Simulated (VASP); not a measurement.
A convergence study with VASP on MgTe (zinc blende): one setting is varied, all else stays as given below, so the limit is that of these other settings. ε∞ is the independent-particle value.

```xyz
2
Lattice="0.0000 3.2100 3.2100 3.2100 0.0000 3.2100 3.2100 3.2100 0.0000" Properties=species:S:1:pos:R:3 pbc="T T T"
Mg     0.0000     0.0000     0.0000
Te     1.6050     1.6050     1.6050
```

Computed with PBE GGA, VASP's PBE PAW potentials (set 64) (plane waves; VASP). The tightest run used: 550 eV cut-off, 6×6×6 Γ-centred mesh, Gaussian smearing of 0.050 eV, potentials Mg Te.

The settings run are NBANDS = 5; NBANDS = 6; NBANDS = 8; NBANDS = 12; NBANDS = 20; NBANDS = 36; NBANDS = 68; NBANDS = 132. From which on does the mean ε∞ stay within 0.05  of the tightest run?

From NBANDS = 20 on: it is off by 0.01 there and by no more than 0.05 in any finer run, while NBANDS = 12 just misses, being off by slightly more than 0.05 before rounding.
| setting | mean ε∞ | bands | difference judged () |
|---|---|---|---|
| NBANDS = 5 | 4.15 | 5 | 2.03 |
| NBANDS = 6 | 5.15 | 6 | 1.03 |
| NBANDS = 8 | 5.92 | 8 | 0.27 |
| NBANDS = 12 | 6.13 | 12 | 0.05 |
| NBANDS = 20 | 6.18 | 20 | 0.01 |
| NBANDS = 36 | 6.18 | 36 | 0.01 |
| NBANDS = 68 | 6.19 | 68 | 0.00 |
| NBANDS = 132 | 6.19 | 132 | 0.00 |

Left out are rungs that failed or repeat a setting and relaxations that didn't move; long series are thinned to 24 rows.

The compound is MgTe in the zinc blende structure, whereas wurtzite is the usual form. The cell was not relaxed at this level.
